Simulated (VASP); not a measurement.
PdSeS, 6 atoms in the cell. The cell holds a slab with vacuum, 6 atoms: a = 3.484 Å, b = 3.484 Å, c = 23.299 Å, α = 90.00°, β = 90.00°, γ = 120.00°. The cell was built by a generator and needn't be a form met in nature. The cell isn't the ideal one: upper layer slid by (0/6, 0/6) of the cell.

| Item | Value |
| --- | --- |
| Program | VASP 6.6.1 |
| Task | single point |
| Functional | PBE |
| Dispersion | D3(BJ) |
| Potentials or basis | VASP PAW PBE potentials, release 64 (Pd, S, Se) |
| Cutoff | 520 eV |
| k mesh | 12 × 12 × 1 |
| Occupations | gaussian, width 0.1 eV |
| Spin | no spin polarisation |
| Dipole correction | yes |
| Further INCAR settings | ALGO = Fast; EDIFF = 1e-07; NBANDS = 31 |

Potentials or basis: VASP PAW PBE potentials, release 64 (Pd, S, Se).

The run is started by

```sh
$ cat potpaw_PBE.64/Pd/POTCAR potpaw_PBE.64/S/POTCAR potpaw_PBE.64/Se/POTCAR > POTCAR
$ mpirun -np 1 vasp_std > vasp.out
```

Hardware: 1 thread of Intel(R) Xeon(R) Platinum 8488C (Sapphire Rapids) (shared host).

Problem. How long does it take, and how much memory?

Solution. Run time: 7.2 min on 1 thread of Intel(R) Xeon(R) Platinum 8488C (Sapphire Rapids), with other jobs on the host, peak memory 0.46 GiB. Counts: scf iterations 42, k points 19.
